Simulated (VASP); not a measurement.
# TlBi (P1) in VASP: single point with PBEsol

Aim: the single point of TlBi with PBEsol.

Program: VASP 6.6.1. These are calculated values, not measurements. Logs are shortened: lines on timing, memory, paths and dates and some standing lists are left out, and cuts for length are marked.

## Step 1: The structure

The typed cell holds 16 atoms: a = 9.779 Å, b = 9.779 Å, c = 9.779 Å, α = 60.00°, β = 60.00°, γ = 60.00°.

The cell was built by a generator and needn't be a form met in nature.

## Step 2: Single point, PBEsol

The input, INCAR:

```
SYSTEM = TlBi
PREC = Accurate
ENCUT = 520
EDIFF = 1E-7
ISMEAR = -1
SIGMA = 0.112
LREAL = Auto
LASPH = .True.
NELM = 100
ALGO = Normal
ISIF = 2
LWAVE = .False.
LCHARG = .True.
GGA = PS
LELF = .True.
LVHAR = .True.
NBANDS = 126
```

The input, KPOINTS:

```
Automatic mesh
0
Gamma
  2 2 2
  0 0 0
```

The input, POSCAR:

```
TlBi
1.0
    0.0000000000      6.9150183986      6.9150183986
    6.9150183986      0.0000000000      6.9150183986
    6.9150183986      6.9150183986      0.0000000000
Tl Bi
8 8
Direct
   -0.0151314131      0.0167102954     -0.0116083567
    0.0128771892      0.0041613772      0.5105004494
    0.0124601982      0.5013271549     -0.0011012986
   -0.0253927741      0.4743163808      0.5341904080
    0.4951237730     -0.0182787655      0.0168878799
    0.5160351418      0.0032702010      0.5208637624
    0.5057246125      0.5127044927     -0.0089972284
    0.4842153422      0.4971584748      0.4912838700
    0.1341679004      0.1239362574      0.1294043556
    0.1168145120      0.1437181281      0.6331940492
    0.1275305356      0.6187827354      0.1142957190
    0.1186985996      0.6294781516      0.6139026327
    0.6210141105      0.1189142172      0.1131032421
    0.6288999897      0.1394294193      0.6314260857
    0.6456691425      0.6101669955      0.1030167903
    0.6209830911      0.6240144641      0.6107828290
```

Potentials or basis: VASP PAW PBE potentials, release 64 (Tl_d, Bi_d).

Command:

```console
> cat potpaw_PBE.64/Tl_d/POTCAR potpaw_PBE.64/Bi_d/POTCAR > POTCAR
> mpirun -np 1 vasp_std > vasp.out
```

OUTCAR:

```text
SYSTEM = TlBi
   PREC = Accurate
   ENCUT = 520
   EDIFF = 1E-7
   ISMEAR = -1
   LREAL = Auto
   LASPH = .True.
   NELM = 100
   ISIF = 2
   GGA = PS

 ion  position               nearest neighbor table
   1  0.985  0.017  0.988-  10 2.84  13 2.91  11 3.18   9 3.18
   2  0.013  0.004  0.511-  10 2.93  12 3.01   9 3.04  14 3.07
   3  0.012  0.501  0.999-  11 2.78  15 2.94   9 3.01  12 3.08
   4  0.975  0.474  0.534-  10 2.65  16 2.85  12 3.05  11 3.36
   5  0.495  0.982  0.017-  13 2.88   9 2.89  15 2.98  14 3.09
   6  0.516  0.003  0.521-  14 2.87  16 3.07  10 3.19  13 3.29
[... 8 lines left out ...]
  15  0.646  0.610  0.103-   7 2.80   3 2.94   5 2.98   8 3.11
  16  0.621  0.624  0.611-   4 2.85   7 3.04   8 3.06   6 3.07

  LATTYP: Found a face centered cubic cell.
 ALAT       =    13.8300367972

  Lattice vectors:

 A1 = (   0.0000000000,   6.9150183986,   6.9150183986)
 A2 = (   6.9150183986,   0.0000000000,   6.9150183986)
 A3 = (   6.9150183986,   6.9150183986,   0.0000000000)

Analysis of symmetry for initial positions (statically):
=====================================================================
 Subroutine PRICEL returns:
 Original cell was already a primitive cell.

 Routine SETGRP: Setting up the symmetry group for a
 face centered cubic supercell.

 Subroutine GETGRP returns: Found  1 space group operations
 (whereof  1 operations were pure point group operations)
 out of a pool of 48 trial point group operations.

The static configuration has the point symmetry C_1 .

Analysis of symmetry for dynamics (positions and initial velocities):
=====================================================================
 Subroutine PRICEL returns:
 Original cell was already a primitive cell.

 Routine SETGRP: Setting up the symmetry group for a
 face centered cubic supercell.

 Subroutine GETGRP returns: Found  1 space group operations
 (whereof  1 operations were pure point group operations)
 out of a pool of 48 trial point group operations.

The dynamic configuration has the point symmetry C_1 .

 Subroutine INISYM returns: Found  1 space group operations
 (whereof  1 operations are pure point group operations),
 and found     1 'primitive' translations

----------------------------------------------------------------------------------------

                                     Primitive cell

  volume of cell :     661.3175

  direct lattice vectors                    reciprocal lattice vectors
     0.000000000  6.915018399  6.915018399    -0.072306388  0.072306388  0.072306388
     6.915018399  0.000000000  6.915018399     0.072306388 -0.072306388  0.072306388
     6.915018399  6.915018399  0.000000000     0.072306388  0.072306388 -0.072306388

  length of vectors
     9.779312803  9.779312803  9.779312803     0.125238337  0.125238337  0.125238337

  position of ions in fractional coordinates (direct lattice)
     0.984868587  0.016710295  0.988391643
     0.012877189  0.004161377  0.510500449
     0.012460198  0.501327155  0.998898701
     0.974607226  0.474316381  0.534190408
     0.495123773  0.981721235  0.016887880
     0.516035142  0.003270201  0.520863762
[... 8 lines left out ...]
     0.645669142  0.610166996  0.103016790
     0.620983091  0.624014464  0.610782829

  ion indices of the primitive-cell ions
   primitive index   ion index
                 1           1
                 2           2
                 3           3
                 4           4
                 5           5
                 6           6
[... 8 lines left out ...]
                15          15
                16          16

----------------------------------------------------------------------------------------

 KPOINTS: Automatic mesh

Automatic generation of k-mesh.
 Grid dimensions read from file:
 generate k-points for:    2    2    2

 Generating k-lattice:

  Cartesian coordinates                     Fractional coordinates (reciprocal lattice)
    -0.036153194  0.036153194  0.036153194     0.500000000  0.000000000  0.000000000
     0.036153194 -0.036153194  0.036153194     0.000000000  0.500000000  0.000000000
     0.036153194  0.036153194 -0.036153194     0.000000000  0.000000000  0.500000000

  Length of vectors
     0.062619168  0.062619168  0.062619168

  Shift w.r.t. Gamma in fractional coordinates (k-lattice)
     0.000000000  0.000000000  0.000000000

 Subroutine IBZKPT returns following result:
 ===========================================

 Found      8 irreducible k-points:

 Following reciprocal coordinates:
            Coordinates               Weight
  0.000000  0.000000  0.000000      1.000000
  0.500000  0.000000  0.000000      1.000000
  0.000000  0.500000  0.000000      1.000000
  0.000000  0.000000  0.500000      1.000000
  0.500000  0.500000  0.500000      1.000000
  0.500000  0.500000  0.000000      1.000000
  0.000000  0.500000  0.500000      1.000000
  0.500000  0.000000  0.500000      1.000000
   k-points           NKPTS =      8   k-points in BZ     NKDIM =      8   number of bands    NBANDS=    126
   number of dos      NEDOS =    301   number of ions     NIONS =     16
   total plane-waves  NPLWV = 512000
   dimension x,y,z NGX =    80 NGY =   80 NGZ =   80
   dimension x,y,z NGXF=   160 NGYF=  160 NGZF=  160
   ions per type =               8   8
   NGX,Y,Z   is equivalent  to a cutoff of  13.60, 13.60, 13.60 a.u.
   NGXF,Y,Z  is equivalent  to a cutoff of  27.20, 27.20, 27.20 a.u.
 SYSTEM =  TlBi
   PREC   = accura    normal or accurate (medium, high low for compatibility)
   ISTART =      0    job   : 0-new  1-cont  2-samecut
   ICHARG =      2    charge: 1-file 2-atom 10-const
   ISPIN  =      1    spin polarized calculation?
   LNONCOLLINEAR =      F non collinear calculations
   LSORBIT =      F    spin-orbit coupling
   LASPH  =      T    aspherical Exc in radial PAW
   ENCUT  =  520.0 eV  38.22 Ry    6.18 a.u.  18.18 18.18 18.18*2*pi/ulx,y,z
   NELM   =    100;   NELMIN=  2; NELMDL= -5     # of ELM steps
   EDIFF  = 0.1E-06   stopping-criterion for ELM
   LREAL  =      T    real-space projection
   EDIFFG = 0.1E-05   stopping-criterion for IOM
   NSW    =      0    number of steps for IOM
   IBRION =     -1    ionic relax: 0-MD 1-quasi-New 2-CG
   NFREE  =      0    steps in history (QN), initial steepest desc. (CG)
   ISIF   =      2    stress and relaxation
   ISYM   =      2    0-nonsym 1-usesym 2-fastsym
   POTIM  = 0.5000    time-step for ionic-motion
   TEBEG  =    0.0;   TEEND  =   0.0 temperature during run
   PSTRESS=    0.0 pullay stress
   NELECT =     224.0000    total number of electrons
   NUPDOWN=      -1.0000    fix difference up-down
   EMIN   =  10.00;   EMAX   =-10.00  energy-range for DOS
   EFERMI =   0.00;   METHOD = LEGACY
   ISMEAR =    -1;   SIGMA  =   0.11  broadening in eV -4-tet -1-fermi 0-gaus
   EFERMI_NEDOS =   21; number of points for ismear=-14 and -15
   IALGO  =     38    algorithm
   IMIX   =      4    mixing-type and parameters
     AMIX     =   0.40;   BMIX     =  1.00
     AMIX_MAG =   1.60;   BMIX_MAG =  1.00
  volume/ion in A,a.u.               =      41.33       278.92
  Fermi-wavevector in a.u.,A,eV,Ry     =   1.141180  2.156518 17.718757  1.302292
  Thomas-Fermi vector in A             =   2.277881
   LORBIT       =      0    0 simple, 1 ext, 2 COOP (PROOUT), +10 PAW based schemes
   GGA     = PS    functional components
   LHFCALC =     F    Hartree Fock is set to
   AEXX    =    0.0000 exact exchange contribution
   IVDW    =     0    specifies the selected vdW correction
   LEPSILON=     F    determine dielectric tensor
   LRPA    =     F    only Hartree local field effects (RPA)
 non-spin polarized calculation
  energy-cutoff  :      520.00
  volume of cell :      661.32
 maximum number of plane-waves:     17933
 NGX is ok and might be reduce to    80
   NGX = 37   NGY = 37   NGZ = 37

 number of electron     224.0000002 magnetization

 Free energy of the ion-electron system (eV)
  ---------------------------------------------------
  ext. energy  EPLUGINS =         0.00000000
  ---------------------------------------------------
  free energy    TOTEN  =       -49.91373959 eV

  energy without entropy =      -49.49179145  energy(sigma->0) =      -49.70276552

 E-fermi :   3.5605     XC(G=0):  -8.5032

 val. band max:        3.5450491981   @ k =   0.5000   0.0000   0.0000
 cond. band min:       3.5714120668   @ k =   0.0000   0.5000   0.0000
 fundamental gap:      0.0263628687
 Fermi energy:         3.5605224466

 k-point     1 :       0.0000    0.0000    0.0000
  band No.  band energies     occupation
      1     -18.9056      2.00000
      2     -18.8552      2.00000
      3     -18.8179      2.00000
      4     -18.7920      2.00000
      5     -18.7890      2.00000
      6     -18.7683      2.00000
[... 116 lines left out ...]
    123       5.3529      0.00000
    124       6.6060      0.00000

 k-point     2 :       0.5000    0.0000    0.0000
  band No.  band energies     occupation
      1     -18.9055      2.00000
      2     -18.8551      2.00000
      3     -18.8179      2.00000
      4     -18.7919      2.00000
      5     -18.7890      2.00000
      6     -18.7682      2.00000
[... 878 lines left out ...]
    123       7.0744      0.00000
    124       7.1949      0.00000
 [bands above 124 left out]

------------------------ aborting loop because EDIFF is reached ----------------------------------------

  FORCE on cell =-STRESS in cart. coord.  units (eV):
  Direction    XX          YY          ZZ          XY          YZ          ZX
  --------------------------------------------------------------------------------------
  -------------------------------------------------------------------------------------
  Total        2.1757431      2.7193934      1.6984085     -1.4703020      2.2235245      2.8008565
  in kB        5.2711840      6.5882886      4.1147432     -3.5621083      5.3869443      6.7856494
  external PRESSURE =       5.3247386 kB  Pullay stress =       0.0000000 kB

 VOLUME and BASIS-vectors are now :
 -----------------------------------------------------------------------------
  energy-cutoff  :      520.00
  volume of cell :      661.32
      direct lattice vectors                 reciprocal lattice vectors
     0.000000000  6.915018399  6.915018399    -0.072306388  0.072306388  0.072306388
     6.915018399  0.000000000  6.915018399     0.072306388 -0.072306388  0.072306388
     6.915018399  6.915018399  0.000000000     0.072306388  0.072306388 -0.072306388

 POSITION                                       TOTAL-FORCE (eV/Angst)
 -----------------------------------------------------------------------------------
      6.95030     13.64513      6.92594         0.322706      0.957399     -0.328025
      3.55890      3.61917      0.11782        -0.230479     -0.305529     -0.267466
     10.37409      6.99357      3.55285        -0.755421     -0.423772     -0.270297
      6.97384     10.43336     10.01933         0.882855     -1.100943      1.569252
      6.90540      3.54057     10.21241        -0.414256     -0.120913      0.039269
      3.62440      7.17018      3.59101        -0.501719     -0.511331     -0.297520
[... 8 lines left out ...]
      4.93168      5.17718      8.68413         0.653410      0.559878      0.204145
      8.53865      8.51768      8.60918         0.356649     -0.538093     -0.235796
 -----------------------------------------------------------------------------------
    total drift:                                0.011519     -0.009074     -0.006169

  FREE ENERGIE OF THE ION-ELECTRON SYSTEM (eV)
  ---------------------------------------------------
  free  energy   TOTEN  =       -49.9137395875 eV

  energy  without entropy=      -49.4917914547  energy(sigma->0) =      -49.70276552
```

Wall time 27 min (1 thread of AMD EPYC 9R45 (Zen 5), shared host); peak memory 1.1 GiB.

Results:

| Item | Value |
| --- | --- |
| Free energy | -49.9137 eV |
| Pressure | 0.5 GPa |
| Largest force | 2.219 eV/Å |
| Band gap on the k mesh | none (metal or under the smearing width) |

Forces on the atoms (eV/Å):
```
Tl   0.323  0.957 -0.328
Tl  -0.230 -0.306 -0.267
Tl  -0.755 -0.424 -0.270
Tl   0.883 -1.101  1.569
Tl  -0.414 -0.121  0.039
Tl  -0.502 -0.511 -0.298
Tl  -0.582 -0.517 -0.736
Tl   0.063 -0.156  0.452
Bi   0.037 -0.551 -0.479
Bi  -1.813  1.263 -0.200
Bi   0.927  0.645  0.566
Bi   0.222 -0.091 -0.220
Bi   0.829  0.245  0.130
Bi   0.002  0.646  0.073
Bi   0.653  0.560  0.204
Bi   0.357 -0.538 -0.236
```

Stress tensor (GPa, compression positive):
```
 0.53 -0.36  0.68
-0.36  0.66  0.54
 0.68  0.54  0.41
```

Caveat: the k mesh is coarse (spacing up to 0.39 Å⁻¹), so the values aren't converged; the PAW data sets were made with another functional, which shifts forces and pressure a little; spin-orbit coupling is left out, which moves the levels of the heavy elements.
